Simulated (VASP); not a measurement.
# LuAs (Pm-3m) in VASP: a series of runs, part 2 of 2

VASP 6.6.1. The steps go on from the part before.

### 4 Single point, PBEsol

INCAR

```
SYSTEM = LuAs
ALGO     = Normal         ! electronic algorithm
EDIFF    = 1E-7           ! SCF threshold, eV
ENCUT    = 520            ! plane-wave cutoff, eV
GGA      = PS             ! functional
ISIF     = 2              ! what is computed and relaxed
ISMEAR   = 1              ! smearing method
LASPH    = .True.         ! aspherical terms in the spheres
LCHARG   = .True.         ! write CHGCAR
LELF     = .True.         ! ELF
LREAL    = .False.        ! projectors in reciprocal space
LVHAR    = .True.       
LWAVE    = .False.        ! write WAVECAR
NBANDS   = 22             ! bands
NELM     = 80             ! most SCF steps
PREC     = Accurate       ! precision mode
SIGMA    = 0.001          ! smearing width, eV
```

KPOINTS

```
k-points
0
Gamma
  6 6 6
  0 0 0
```

POSCAR

```
LuAs
1.0
    3.4948491057      0.0000000000      0.0000000000
    0.0000000000      3.4948491057      0.0000000000
    0.0000000000      0.0000000000      3.4948491057
Lu As
1 1
Direct
    0.0000000000      0.0000000000      0.0000000000
    0.5000000000      0.5000000000      0.5000000000
```

Potentials or basis: VASP PAW PBE potentials, release 64 (Lu, As).

The run is started by

```sh
cat potpaw_PBE.64/Lu/POTCAR potpaw_PBE.64/As/POTCAR > POTCAR
mpirun -np 1 vasp_std > vasp.out
```

OUTCAR:

```text
SYSTEM = LuAs
   EDIFF = 1E-7
   ENCUT = 520
   GGA = PS
   ISIF = 2
   ISMEAR = 1
   LASPH = .True.
   LREAL = .False.
   NELM = 80
   PREC = Accurate

 ion  position               nearest neighbor table
   1  0.000  0.000  0.000-   2 3.03   2 3.03   2 3.03   2 3.03   2 3.03   2 3.03   2 3.03   2 3.03

   2  0.500  0.500  0.500-   1 3.03   1 3.03   1 3.03   1 3.03   1 3.03   1 3.03   1 3.03   1 3.03

  LATTYP: Found a simple cubic cell.
 ALAT       =     3.4948491057

  Lattice vectors:

 A1 = (   3.4948491057,   0.0000000000,   0.0000000000)
 A2 = (   0.0000000000,   3.4948491057,   0.0000000000)
 A3 = (   0.0000000000,   0.0000000000,   3.4948491057)

Analysis of symmetry for initial positions (statically):
=====================================================================
 Subroutine PRICEL returns:
 Original cell was already a primitive cell.

 Routine SETGRP: Setting up the symmetry group for a
 simple cubic supercell.

 Subroutine GETGRP returns: Found 48 space group operations
 (whereof 48 operations were pure point group operations)
 out of a pool of 48 trial point group operations.
[... 155 lines left out ...]
  ---------------------------------------------------
  free energy    TOTEN  =       -11.96437935 eV

  energy without entropy =      -11.96437534  energy(sigma->0) =      -11.96437802

 E-fermi :   4.5607     XC(G=0): -11.3536

 val. band max:        4.5368589949   @ k =   0.1667   0.0000   0.0000
 cond. band min:       4.5610882395   @ k =   0.3333   0.0000   0.0000
 fundamental gap:      0.0242292446
 Fermi energy:         4.5606516127

 k-point     1 :       0.0000    0.0000    0.0000
  band No.  band energies     occupation
      1     -51.9662      2.00000
      2     -22.5367      2.00000
      3     -22.5367      2.00000
      4     -22.5367      2.00000
      5      -7.6924      2.00000
      6      -0.6834      2.00000
[... 489 lines left out ...]
     21      12.0183      0.00000
     22      12.5281      0.00000

------------------------ aborting loop because EDIFF is reached ----------------------------------------

  FORCE on cell =-STRESS in cart. coord.  units (eV):
  Direction    XX          YY          ZZ          XY          YZ          ZX
  --------------------------------------------------------------------------------------
  -------------------------------------------------------------------------------------
  Total       -0.5537846     -0.5537846     -0.5537846      0.0000000      0.0000000     -0.0000000
  in kB      -20.7857739    -20.7857739    -20.7857739      0.0000000      0.0000000     -0.0000000
  external PRESSURE =     -20.7857739 kB  Pullay stress =       0.0000000 kB

 VOLUME and BASIS-vectors are now :
 -----------------------------------------------------------------------------
  energy-cutoff  :      520.00
  volume of cell :       42.69
      direct lattice vectors                 reciprocal lattice vectors
     3.494849106  0.000000000  0.000000000     0.286135387  0.000000000  0.000000000
     0.000000000  3.494849106  0.000000000     0.000000000  0.286135387  0.000000000
     0.000000000  0.000000000  3.494849106     0.000000000  0.000000000  0.286135387

 POSITION                                       TOTAL-FORCE (eV/Angst)
 -----------------------------------------------------------------------------------
      0.00000      0.00000      0.00000         0.000000      0.000000      0.000000
      1.74742      1.74742      1.74742         0.000000      0.000000      0.000000
 -----------------------------------------------------------------------------------
    total drift:                               -0.000000     -0.000000     -0.000000

  FREE ENERGIE OF THE ION-ELECTRON SYSTEM (eV)
  ---------------------------------------------------
  free  energy   TOTEN  =       -11.9643793508 eV

  energy  without entropy=      -11.9643753441  energy(sigma->0) =      -11.96437802
```

OSZICAR:

```text
N       E                     dE             d eps       ncg     rms          rms(c)
DAV:   1     0.125841262059E+03    0.12584E+03   -0.12052E+04  1208   0.429E+03
DAV:   2    -0.178272340556E+01   -0.12762E+03   -0.12124E+03  1008   0.463E+02
DAV:   3    -0.120036955581E+02   -0.10221E+02   -0.10047E+02  1030   0.803E+01
DAV:   4    -0.123792212565E+02   -0.37553E+00   -0.37404E+00  1214   0.139E+01
DAV:   5    -0.123859096844E+02   -0.66884E-02   -0.66872E-02  1062   0.176E+00    0.595E+00
DAV:   6    -0.119980133918E+02    0.38790E+00   -0.63669E-01  1290   0.305E+01    0.281E+00
DAV:   7    -0.119710006359E+02    0.27013E-01   -0.18769E-01  1110   0.301E+00    0.104E+00
DAV:   8    -0.119642404841E+02    0.67602E-02   -0.25764E-02  1340   0.178E+00    0.136E-01
DAV:   9    -0.119643284223E+02   -0.87938E-04   -0.11838E-03  1266   0.674E-01    0.723E-02
DAV:  10    -0.119643932152E+02   -0.64793E-04   -0.49343E-04  1288   0.291E-01    0.285E-02
DAV:  11    -0.119643782652E+02    0.14950E-04   -0.77315E-05  1286   0.135E-01    0.959E-03
DAV:  12    -0.119643798077E+02   -0.15425E-05   -0.53323E-06  1204   0.197E-02    0.395E-03
DAV:  13    -0.119643793678E+02    0.43986E-06   -0.73216E-07  1256   0.702E-03    0.595E-04
DAV:  14    -0.119643793508E+02    0.17028E-07   -0.64758E-08   570   0.190E-03
   1 F= -.11964379E+02 E0= -.11964378E+02  d E =-.400670E-05
```

stdout:

```text
POSCAR found type information on POSCAR LuAs
 POSCAR found :  2 types and       2 ions
 scaLAPACK will be used
 -----------------------------------------------------------------------------
|                                                                             |
|                                                                             |
|     You enforced a specific xc type in the INCAR file but a different       |
|     I HOPE YOU KNOW WHAT YOU ARE DOING!                                     |
|                                                                             |
 -----------------------------------------------------------------------------

 LDA part: xc-table for (Slater+PW92), standard interpolation
 POSCAR, INCAR and KPOINTS ok, starting setup
 FFT: planning ... GRIDC
 FFT: planning ... GRID_SOFT
 FFT: planning ... GRID
 WAVECAR not read
 entering main loop
```

Run time: 12 s. Hardware: 1 thread of AMD EPYC 9R45 (Zen 5), shared host; peak memory 0.14 GiB.

Results:

```yaml
Free_energy: -11.9644 eV
Pressure: -2.1 GPa
Band_gap_on_the_k_mesh: none (metal or under the smearing width)
```

Caveat: the PAW data sets were made with another functional, which shifts forces and pressure a little. The run has no spin-orbit coupling, so splittings on Lu are missing.

### 5 Single point, PBEsol

INCAR

```
SYSTEM = LuAs
PREC = Accurate
ENCUT = 520
EDIFF = 1E-6
ISMEAR = 1
SIGMA = 0.05
LREAL = .FALSE.
LASPH = .TRUE.
NELM = 60
ALGO = Normal
ISIF = 2
LWAVE = .FALSE.
LCHARG = .FALSE.
GGA = PS
NBANDS = 22
```

KPOINTS

```
regular mesh
0
G
  6 6 6
  0 0 0
```

POSCAR is that of step 4.

The run is started by

```sh
cat potpaw_PBE.64/Lu/POTCAR potpaw_PBE.64/As/POTCAR > POTCAR
mpirun -np 1 vasp_std > vasp.out
```

Run time: 12 s. Hardware: 1 thread of AMD EPYC 9R45 (Zen 5), shared host; peak memory 0.14 GiB.

It converged, with:

```yaml
Free_energy: -11.9646 eV
Pressure: -2.2 GPa
Band_gap_on_the_k_mesh: none (metal or under the smearing width)
```

Levels at points of the mesh, in eV from the Fermi level:
```csv
k point,band 12,band 13,band 14,band 15,band 16,band 17,band 18,band 19
"(0.00, 0.00, 0.00)",-5.19,-0.72,-0.72,0.30,0.30,0.30,2.43,4.35
"(0.50, 0.00, 0.00)",-5.18,-5.18,-0.83,-0.83,0.33,4.79,5.52,5.66
"(0.50, 0.50, 0.00)",-5.18,-3.43,-3.43,-1.29,1.68,2.31,2.31,3.09
"(0.50, 0.50, 0.50)",-5.10,-4.35,-4.35,-4.35,3.50,3.50,3.50,6.44
```

Caveat: the PAW data sets were made with another functional, which shifts forces and pressure a little.

### 6 Single point, PBEsol

INCAR

```
SYSTEM = LuAs
  PREC = Accurate
  ENCUT = 520
  EDIFF = 1E-7
  ISMEAR = 1
  SIGMA = 0.2
  LREAL = .FALSE.
  LASPH = .TRUE.
  NELM = 60
  ALGO = Normal
  ISIF = 2
  LWAVE = .FALSE.
  LCHARG = .FALSE.
  GGA = PS
  NBANDS = 22
```

KPOINTS

```
Automatic mesh
0
G
  6 6 6
  0 0 0
```

POSCAR is that of step 5.

Potentials or basis: VASP PAW PBE potentials, release 64 (Lu, As).

The run is started by

```sh
cat potpaw_PBE.64/Lu/POTCAR potpaw_PBE.64/As/POTCAR > POTCAR
mpirun -np 1 vasp_std > vasp.out
```

Wall time 12 s (1 thread of AMD EPYC 9R45 (Zen 5), shared host); peak memory 0.15 GiB.

Results (log left out):

| Quantity | Value |
| --- | --- |
| Free energy | -11.9634 eV |
| Pressure | -2.3 GPa |
| Band gap on the k mesh | none (metal or under the smearing width) |

Levels at points of the mesh, in eV from the Fermi level:
```tsv
k point	band 12	band 13	band 14	band 15	band 16	band 17	band 18	band 19
(0.00, 0.00, 0.00)	-5.23	-0.76	-0.76	0.25	0.25	0.25	2.38	4.31
(0.50, 0.00, 0.00)	-5.22	-5.22	-0.88	-0.88	0.29	4.75	5.48	5.61
(0.50, 0.50, 0.00)	-5.22	-3.48	-3.48	-1.33	1.63	2.27	2.27	3.04
(0.50, 0.50, 0.50)	-5.15	-4.40	-4.40	-4.40	3.45	3.45	3.45	6.40
```

Caveat: the PAW data sets were made with another functional, which shifts forces and pressure a little. The run has no spin-orbit coupling, so splittings on Lu are missing.

### 7 Single point, PBEsol

INCAR

```
SYSTEM = LuAs
PREC = Accurate ; ENCUT = 520
EDIFF = 1E-6 ; ISMEAR = 0
SIGMA = 0.001 ; LREAL = .False.
LASPH = .True. ; NELM = 80
ALGO = Normal ; ISIF = 2
LWAVE = .False. ; LCHARG = .True.
GGA = PS ; LELF = .True.
LVHAR = .True. ; NBANDS = 22
```

KPOINTS

```
Automatic mesh
0
Gamma
  6 6 6
  0 0 0
```

POSCAR is that of step 6.

Potentials or basis: VASP PAW PBE potentials, release 64 (Lu, As).

The run is started by

```sh
cat potpaw_PBE.64/Lu/POTCAR potpaw_PBE.64/As/POTCAR > POTCAR
mpirun -np 1 vasp_std > vasp.out
```

OUTCAR:

```text
SYSTEM = LuAs
   PREC = Accurate
   ENCUT = 520
   EDIFF = 1E-6
   ISMEAR = 0
   LREAL = .False.
   LASPH = .True.
   NELM = 80
   ISIF = 2
   GGA = PS

 ion  position               nearest neighbor table
   1  0.000  0.000  0.000-   2 3.03   2 3.03   2 3.03   2 3.03   2 3.03   2 3.03   2 3.03   2 3.03

   2  0.500  0.500  0.500-   1 3.03   1 3.03   1 3.03   1 3.03   1 3.03   1 3.03   1 3.03   1 3.03

  LATTYP: Found a simple cubic cell.
 ALAT       =     3.4948491057

  Lattice vectors:

 A1 = (   3.4948491057,   0.0000000000,   0.0000000000)
 A2 = (   0.0000000000,   3.4948491057,   0.0000000000)
 A3 = (   0.0000000000,   0.0000000000,   3.4948491057)

Analysis of symmetry for initial positions (statically):
=====================================================================
 Subroutine PRICEL returns:
 Original cell was already a primitive cell.

 Routine SETGRP: Setting up the symmetry group for a
 simple cubic supercell.

 Subroutine GETGRP returns: Found 48 space group operations
 (whereof 48 operations were pure point group operations)
 out of a pool of 48 trial point group operations.

The static configuration has the point symmetry O_h .

Analysis of symmetry for dynamics (positions and initial velocities):
[... 153 lines left out ...]

  energy without entropy =      -11.96437533  energy(sigma->0) =      -11.96438024

 E-fermi :   4.5603     XC(G=0): -11.3536

 val. band max:        4.5369245822   @ k =   0.1667   0.0000   0.0000
 cond. band min:       4.5610168211   @ k =   0.3333   0.0000   0.0000
 fundamental gap:      0.0240922389
 Fermi energy:         4.5603327508

 k-point     1 :       0.0000    0.0000    0.0000
  band No.  band energies     occupation
      1     -51.9664      2.00000
      2     -22.5368      2.00000
      3     -22.5368      2.00000
      4     -22.5368      2.00000
      5      -7.6923      2.00000
      6      -0.6835      2.00000
[... 489 lines left out ...]
     21      12.0182      0.00000
     22      12.5281      0.00000

------------------------ aborting loop because EDIFF is reached ----------------------------------------

  FORCE on cell =-STRESS in cart. coord.  units (eV):
  Direction    XX          YY          ZZ          XY          YZ          ZX
  --------------------------------------------------------------------------------------
  -------------------------------------------------------------------------------------
  Total       -0.5554285     -0.5554285     -0.5554285     -0.0000000      0.0000000     -0.0000000
  in kB      -20.8474737    -20.8474737    -20.8474737     -0.0000000      0.0000000     -0.0000000
  external PRESSURE =     -20.8474737 kB  Pullay stress =       0.0000000 kB

 VOLUME and BASIS-vectors are now :
 -----------------------------------------------------------------------------
  energy-cutoff  :      520.00
  volume of cell :       42.69
      direct lattice vectors                 reciprocal lattice vectors
     3.494849106  0.000000000  0.000000000     0.286135387  0.000000000  0.000000000
     0.000000000  3.494849106  0.000000000     0.000000000  0.286135387  0.000000000
     0.000000000  0.000000000  3.494849106     0.000000000  0.000000000  0.286135387

 POSITION                                       TOTAL-FORCE (eV/Angst)
 -----------------------------------------------------------------------------------
      0.00000      0.00000      0.00000         0.000000      0.000000      0.000000
      1.74742      1.74742      1.74742         0.000000      0.000000      0.000000
 -----------------------------------------------------------------------------------
    total drift:                               -0.000000     -0.000000     -0.000000

  FREE ENERGIE OF THE ION-ELECTRON SYSTEM (eV)
  ---------------------------------------------------
  free  energy   TOTEN  =       -11.9643851489 eV

  energy  without entropy=      -11.9643753338  energy(sigma->0) =      -11.96438024
```

OSZICAR:

```text
N       E                     dE             d eps       ncg     rms          rms(c)
DAV:   1     0.125841247548E+03    0.12584E+03   -0.12052E+04  1208   0.429E+03
DAV:   2    -0.178273884916E+01   -0.12762E+03   -0.12123E+03  1008   0.463E+02
DAV:   3    -0.120037071750E+02   -0.10221E+02   -0.10047E+02  1030   0.803E+01
DAV:   4    -0.123792328729E+02   -0.37553E+00   -0.37404E+00  1214   0.139E+01
DAV:   5    -0.123859213008E+02   -0.66884E-02   -0.66872E-02  1062   0.176E+00    0.595E+00
DAV:   6    -0.119980192007E+02    0.38790E+00   -0.63669E-01  1290   0.305E+01    0.281E+00
DAV:   7    -0.119710064448E+02    0.27013E-01   -0.18769E-01  1110   0.301E+00    0.104E+00
DAV:   8    -0.119642462928E+02    0.67602E-02   -0.25764E-02  1340   0.178E+00    0.136E-01
DAV:   9    -0.119643342301E+02   -0.87937E-04   -0.11838E-03  1266   0.674E-01    0.723E-02
DAV:  10    -0.119643990238E+02   -0.64794E-04   -0.49343E-04  1288   0.291E-01    0.285E-02
DAV:  11    -0.119643840738E+02    0.14950E-04   -0.77315E-05  1286   0.135E-01    0.959E-03
DAV:  12    -0.119643856158E+02   -0.15420E-05   -0.53317E-06  1180   0.197E-02    0.395E-03
DAV:  13    -0.119643851489E+02    0.46685E-06   -0.45512E-07   562   0.702E-03
   1 F= -.11964385E+02 E0= -.11964380E+02  d E =-.981507E-05
```

stdout:

```text
POSCAR found type information on POSCAR LuAs
 POSCAR found :  2 types and       2 ions
 scaLAPACK will be used
 -----------------------------------------------------------------------------
|                                                                             |
|                                                                             |
|     You enforced a specific xc type in the INCAR file but a different       |
|     I HOPE YOU KNOW WHAT YOU ARE DOING!                                     |
|                                                                             |
 -----------------------------------------------------------------------------

 LDA part: xc-table for (Slater+PW92), standard interpolation
 POSCAR, INCAR and KPOINTS ok, starting setup
 FFT: planning ... GRIDC
 FFT: planning ... GRID_SOFT
 FFT: planning ... GRID
 WAVECAR not read
 entering main loop
```

Wall time 12 s (1 thread of AMD EPYC 9R45 (Zen 5), shared host); peak memory 0.14 GiB.

Results:

- Free energy: -11.9644 eV
- Pressure: -2.1 GPa
- Band gap on the k mesh: none (metal or under the smearing width)

Caveat: the PAW data sets were made with another functional, which shifts forces and pressure a little.

### 8 Summary

```csv
k mesh,smearing,mesh quality,gap on the mesh (eV),pressure (GPa)
3 × 3 × 3,fermi-dirac 0.02 eV,coarse,none,-4.4
6 × 6 × 6,fermi-dirac 0.02 eV,not flagged,none,-2.2
6 × 6 × 6,methfessel-paxton 0.001 eV,not flagged,none,-2.1
6 × 6 × 6,methfessel-paxton 0.05 eV,not flagged,none,-2.2
6 × 6 × 6,methfessel-paxton 0.2 eV,not flagged,none,-2.3
6 × 6 × 6,gaussian 0.001 eV,not flagged,none,-2.1
```

Alike in all rows: task single point; level PBEsol; potentials or basis VASP PAW PBE potentials, release 64 (Lu, As); no spin polarisation; cell as given; cutoff (eV) 520.

Caveats: some runs use coarse meshes; the PAW data sets were made with another functional, which shifts forces and pressure a little.

Total energies depend on the potentials used, so only differences within one code and one set of settings carry meaning.
